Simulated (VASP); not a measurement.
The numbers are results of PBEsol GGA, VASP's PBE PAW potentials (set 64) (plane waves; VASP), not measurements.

The input files of a VASP run:

**INCAR**
```
# general
SYSTEM  = GaAs
PREC    = Accurate
ENCUT   = 500   # plane-wave cut-off (eV)
LREAL   = .False.   # projection in real space or not
LASPH   = .True.   # aspherical one-centre terms

# electronic loop
EDIFF   = 1E-6   # SCF stop (eV)
NELM    = 100
ALGO    = Normal   # blocked Davidson
LMAXMIX = 4   # l cut-off of mixed one-centre charges

# smearing
ISMEAR  = 0
SIGMA   = 0.05   # width (eV)

# functional
GGA     = PS

# ions
IBRION  = 2   # conjugate gradients
NSW     = 40
ISIF    = 3
EDIFFG  = -0.02
PSTRESS = 200   # kbar

# output
LWAVE   = .False.
LCHARG  = .False.
```

### KPOINTS
```
K-points
0
Gamma
 9 9 9
```

### POSCAR
```
GaAs
1.0
  0.0000000000   2.6603532131   2.6603532131
  2.6603532131   0.0000000000   2.6603532131
  2.6603532131   2.6603532131   0.0000000000
Ga As
1 1
Cartesian
  5.3207064262   5.3207064262   5.3207064262
  1.3301766066   1.3301766066   1.3301766066
```

POTCAR, in this order: Ga_d As (PBE.64 set). Program: vasp_std.

What VASP printed:

**OSZICAR**
```
       N       E                     dE             d eps       ncg     rms          rms(c)
DAV:   1     0.802964984034E+02    0.80296E+02   -0.92602E+03   926   0.202E+03
DAV:   2    -0.285436293748E+01   -0.83151E+02   -0.80133E+02  1000   0.328E+02
DAV:   3    -0.885697324076E+01   -0.60026E+01   -0.59116E+01  1110   0.752E+01
DAV:   4    -0.895103863115E+01   -0.94065E-01   -0.94034E-01  1090   0.103E+01
DAV:   5    -0.895248917058E+01   -0.14505E-02   -0.14505E-02  1085   0.114E+00    0.365E+00
DAV:   6    -0.873949377314E+01    0.21300E+00   -0.29404E-01  1445   0.141E+01    0.220E+00
DAV:   7    -0.868661776537E+01    0.52876E-01   -0.10663E-01  1316   0.350E+00    0.569E-01
DAV:   8    -0.868478389749E+01    0.18339E-02   -0.12593E-02  1060   0.170E+00    0.190E-01
DAV:   9    -0.868488114844E+01   -0.97251E-04   -0.93788E-04  1110   0.366E-01    0.378E-02
DAV:  10    -0.868489538612E+01   -0.14238E-04   -0.80570E-05  1180   0.137E-01    0.193E-02
DAV:  11    -0.868490952098E+01   -0.14135E-04   -0.19249E-05  1025   0.550E-02    0.416E-03
DAV:  12    -0.868490950164E+01    0.19347E-07   -0.88003E-07   730   0.181E-02
   1 F= -.39841578E+01 E0= -.39841578E+01  d E =-.398416E+01
```

File OUTCAR:
```
------------------------ aborting loop because EDIFF is reached ----------------------------------------
  FORCE on cell =-STRESS in cart. coord.  units (eV):
  Direction    XX          YY          ZZ          XY          YZ          ZX
  --------------------------------------------------------------------------------------
  Total        4.6775647      4.6775647      4.6775647      0.0000000     -0.0000000      0.0000000
  in kB      199.0134753    199.0134753    199.0134753      0.0000000     -0.0000000      0.0000000
  external PRESSURE =      -0.9865247 kB  Pullay stress =     200.0000000 kB
  volume of cell :       37.66
      direct lattice vectors                 reciprocal lattice vectors
     0.000000000  2.660353213  2.660353213    -0.187944968  0.187944968  0.187944968
     2.660353213  0.000000000  2.660353213     0.187944968 -0.187944968  0.187944968
     2.660353213  2.660353213  0.000000000     0.187944968  0.187944968 -0.187944968
  FREE ENERGIE OF THE ION-ELECTRON SYSTEM (eV)
  ---------------------------------------------------
  free  energy   TOTEN  =        -8.6849095016 eV

  energy  without entropy=       -8.6849095016  energy(sigma->0) =       -8.68490950
  enthalpy is  TOTEN    =        -3.9841577866 eV   P V=        4.7007517150

 reached required accuracy - stopping structural energy minimisation
```
(Selected blocks of OUTCAR.)

File OUTCAR:
```
 val. band max:        5.7017135675   @ k =   0.0000   0.0000   0.0000

 cond. band min:       6.6451914284   @ k =   0.4444   0.4444   0.0000


 Fermi energy:         5.9588546099

 k-point     1 :       0.0000    0.0000    0.0000
  band No.  band energies     occupation
      1      -9.5358      2.00000
      2      -9.5358      2.00000
      3      -9.5358      2.00000
      4      -9.3986      2.00000
      5      -9.3986      2.00000
      6      -8.5357      2.00000
      7       5.7017      2.00000
      8       5.7017      2.00000
      9       5.7017      2.00000
     10       7.5964      0.00000
     11       9.3938      0.00000
     12       9.3938      0.00000
     13       9.3938      0.00000

 k-point     2 :       0.1111    0.0000    0.0000
  band No.  band energies     occupation
      1      -9.5675      2.00000
      2      -9.5306      2.00000
      3      -9.5306      2.00000
      4      -9.3991      2.00000
      5      -9.3991      2.00000
      6      -8.3388      2.00000
      7       3.9993      2.00000
      8       5.4404      2.00000
      9       5.4404      2.00000
     10       8.1585      0.00000
     11       9.7584      0.00000
     12       9.7584      0.00000
     13      10.0878      0.00000

 k-point     3 :       0.2222    0.0000    0.0000
  band No.  band energies     occupation
      1      -9.6262      2.00000
      2      -9.5185      2.00000
      3      -9.5185      2.00000
      4      -9.3990      2.00000
      5      -9.3990      2.00000
      6      -7.7962      2.00000
      7       1.6350      2.00000
      8       4.9358      2.00000
      9       4.9358      2.00000
     10       7.8031      0.00000
     11      10.3352      0.00000
     12      10.3352      0.00000
     13      12.0298      0.00000

 k-point     4 :       0.3333    0.0000    0.0000
  band No.  band energies     occupation
      1      -9.6752      2.00000
      2      -9.5073      2.00000
      3      -9.5073      2.00000
...
```

The compound is GaAs in the zinc blende structure. It was relaxed first under an external pressure of 20 GPa.
